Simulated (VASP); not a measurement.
VASP runs on MnAs (NiAs type) share one base input (PBE GGA, plane waves, VASP's PBE PAW potentials (set 64)) and change the settings named in each case.

**KPOINTS**
```
Automatic mesh
0
Gamma
9 9 5
0 0 0
```

POSCAR:
```
MnAs
1
    1.8600000000    -3.2216140000     0.0000000000
    1.8600000000     3.2216140000     0.0000000000
    0.0000000000     0.0000000000     5.7000000000
Mn As
2 2
Direct
  0.0000000000   0.0000000000   0.5000000000
  0.0000000000   0.0000000000   0.0000000000
  0.3333330000   0.6666670000   0.2500000000
  0.6666670000   0.3333330000   0.7500000000
```

**INCAR**
```
LASPH = .True.   ! aspherical one-centre terms
ISMEAR = 1
ALGO = Normal
LORBIT = 10
PREC = Accurate
ENCUT = 400
LMAXMIX = 4
GGA = PE   ! PBE
ISPIN = 2
SYSTEM = MnAs
LWAVE = .False.
SIGMA = 0.1   ! width (eV)
EDIFF = 1E-6
NELM = 100   ! most electronic steps
ISIF = 2   ! forces and stress, cell fixed
LREAL = .False.   ! projection in real space or not
MAGMOM = 2*3.6 2*0.0
LCHARG = .False.
```

POTCAR, in this order: Mn_pv As (PBE.64 set). Program: vasp_std.

```json
[
 {"change": "base run", "E(σ→0) (eV/atom)": "-7.0520", "pressure (GPa)": "-4.58", "moment (μB)": "6.27", "−TS (eV)": "0.0006"},
 {"change": "GGA removed, LMIXTAU = .TRUE., METAGGA = SCAN", "E(σ→0) (eV/atom)": "-19.7771", "pressure (GPa)": "-0.59", "moment (μB)": "7.26", "−TS (eV)": "0.0009"},
 {"change": "GGA removed, LMIXTAU = .TRUE., METAGGA = TPSS", "E(σ→0) (eV/atom)": "-14.8364", "pressure (GPa)": "-6.22", "moment (μB)": "6.42", "−TS (eV)": "-0.0011"},
 {"change": "AGGAC = 0.0, GGA = BO, LUSE_VDW = .TRUE., PARAM1 = 0.1833333333, PARAM2 = 0.22", "E(σ→0) (eV/atom)": "-4.5273", "pressure (GPa)": "-5.25", "moment (μB)": "6.07", "−TS (eV)": "-0.0004"},
 {"change": "IVDW = 13", "E(σ→0) (eV/atom)": "-7.4482", "pressure (GPa)": "-8.05", "moment (μB)": "6.27", "−TS (eV)": "0.0006"},
 {"change": "IVDW = 12", "E(σ→0) (eV/atom)": "-7.4205", "pressure (GPa)": "-8.12", "moment (μB)": "6.27", "−TS (eV)": "0.0006"},
 {"change": "IVDW = 11", "E(σ→0) (eV/atom)": "-7.3069", "pressure (GPa)": "-7.01", "moment (μB)": "6.27", "−TS (eV)": "0.0006"}
]
```
 Energies of different potentials or functionals have different zeros. The moments were started parallel, and other spin orders were not tried in this run.

The compound is MnAs in the NiAs type structure. The cell was not relaxed at this level.
